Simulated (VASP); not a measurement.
Calculation: LDA (Ceperley-Alder, Perdew-Zunger), VASP's LDA PAW potentials (set 64) (plane waves; VASP 6.6.1).

VASP ran on this input.

File POSCAR:
```
Sn
1.0
  0.0000000000   2.9174176361   2.9174176361
  2.9174176361   0.0000000000   2.9174176361
  2.9174176361   2.9174176361   0.0000000000
Sn
2
Cart
  0.0000000000   0.0000000000   0.0000000000
  1.4587088181   1.4587088181   1.4587088181
```

### INCAR
```
SYSTEM=Sn
PREC=Accurate; ENCUT=500; LREAL=F
LASPH=T
EDIFF=1E-6; NELM=100; ALGO=Normal
LMAXMIX=4
ISMEAR=1; SIGMA=0.1
IBRION=2; NSW=40; ISIF=3
EDIFFG=-0.02; PSTRESS=450
LWAVE=F; LCHARG=F
```

File KPOINTS:
```
Automatic mesh
0
Gamma
11 11 11
0 0 0
```

POTCAR, in this order: Sn_d (LDA.64 set). Program: vasp_std.

What will the output report for the number of irreducible k-points (NKPTS), largest plane-wave count, number of space-group operations, FFT grid (NGX, NGY, NGZ)?

```yaml
number of irreducible k-points (NKPTS): 56
largest_plane_wave_count: 1283
number_of_space_group_operations: 48
FFT grid (NGX, NGY, NGZ): 30 × 30 × 30
```

The compound is Sn in the diamond structure, grey tin, stable below 13 °C. This run relaxes it under an external pressure of 45 GPa. Symmetry was kept, so distortions that lower it aren't found.
